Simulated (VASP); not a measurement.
# HCl: screened Coulomb integrals of an active space by constrained RPA

HCl, molecule in box, 2 atoms in the cell. PBE, constrained RPA for the effective Coulomb interaction; PAW potentials Cl_GW, H_GW (PBE set).

Target states: HOMO-1 to LUMO+1; Empty bands asked for: 150; Cutoff of the response function (eV): 100.

## Input

INCAR.step1:
```
ENCUT = 420
PREC = Accurate
ISMEAR = -1
SIGMA = 0.02
LASPH = T
EDIFF = 1E-7
GGA = PE
ALGO = Normal
NELM = 150
LWAVE = T
LCHARG = F
```

INCAR.step2, as INCAR.step1 but for:
```
- ALGO = Normal
- NELM = 150
+ ALGO = Exact
+ NELM = 1
+ NBANDS = 154
+ LOPTICS = T
```

INCAR.step3:
```
SYSTEM = HCl
ENCUT = 420
PREC = Accurate
ISMEAR = -1
SIGMA = 0.02
LASPH = .True.
GGA = PE
ALGO = CRPA
NBANDS = 156
ENCUTGW = 100
PRECFOCK = Fast
LOCALIZED_BASIS = BLOCH
LWAVE = .False.
LCHARG = .False.
NCRPA_BANDS = 3 4 5 6
NTARGET_STATES = 3 4 5 6
```

KPOINTS:
```
k-points
0
Gamma
  1 1 1
```

POSCAR:
```
HCl
1.0
    6.5900000000      0.0000000000      0.0000000000
    0.0000000000      5.8600000000      0.0000000000
    0.0000000000      0.0000000000      6.0600000000
Cl H
1 1
Direct
    0.5828528100      0.4695392500      0.5463366300
    0.4171471900      0.5304607500      0.4536633700
```

Commands (each step's output is kept before the next begins):
```
cat potpaw_PBE.64/Cl_GW/POTCAR potpaw_PBE.64/H_GW/POTCAR > POTCAR
cp INCAR.step1 INCAR
mpirun -np 4 vasp_std > vasp.out
cp INCAR.step2 INCAR
mpirun -np 4 vasp_std > vasp.out
cp INCAR.step3 INCAR
mpirun -np 4 vasp_std > vasp.out
```

## Result

- Screened Coulomb integral, mean over all pairs of target states (eV): 7.80
- Bare Coulomb integral, mean over all pairs (eV): 9.46

Target levels:

| State | Energy (eV) | Occupation |
|---|---|---|
| 1 | -7.11 | 1.00 |
| 2 | -7.10 | 1.00 |
| 3 | -0.91 | 0.00 |
| 4 | 1.08 | 0.00 |

Screened density-density integrals (eV):

| State | 1 | 2 | 3 | 4 |
|---|---|---|---|---|
| 1 | 10.93 | 9.74 | 6.55 | 7.66 |
| 2 | 9.74 | 10.98 | 6.55 | 7.70 |
| 3 | 6.55 | 6.55 | 6.29 | 6.43 |
| 4 | 7.66 | 7.70 | 6.43 | 7.29 |

Screened exchange integrals (eV):

| State | 1 | 2 | 3 | 4 |
|---|---|---|---|---|
| 1 | 10.93 | 0.61 | 0.14 | 0.25 |
| 2 | 0.61 | 10.98 | 0.13 | 0.27 |
| 3 | 0.14 | 0.13 | 6.29 | 0.77 |
| 4 | 0.25 | 0.27 | 0.77 | 7.29 |

Bare density-density integrals (eV):

| State | 1 | 2 | 3 | 4 |
|---|---|---|---|---|
| 1 | 14.52 | 13.02 | 7.48 | 9.04 |
| 2 | 13.02 | 14.58 | 7.47 | 9.08 |
| 3 | 7.48 | 7.47 | 7.09 | 7.29 |
| 4 | 9.04 | 9.08 | 7.29 | 8.36 |

Limits: states of equal energy are mixed arbitrarily, so only means over all pairs are fixed, not single integrals; states 3 and 4 reach far out, so the box's size bears on the integrals with them; the molecule sits in a small periodic box, and no larger one was tried.

VASP 6.6.1 took 32 s on 4 cores (Intel Xeon 6975P-C (Granite Rapids)), a shared host.
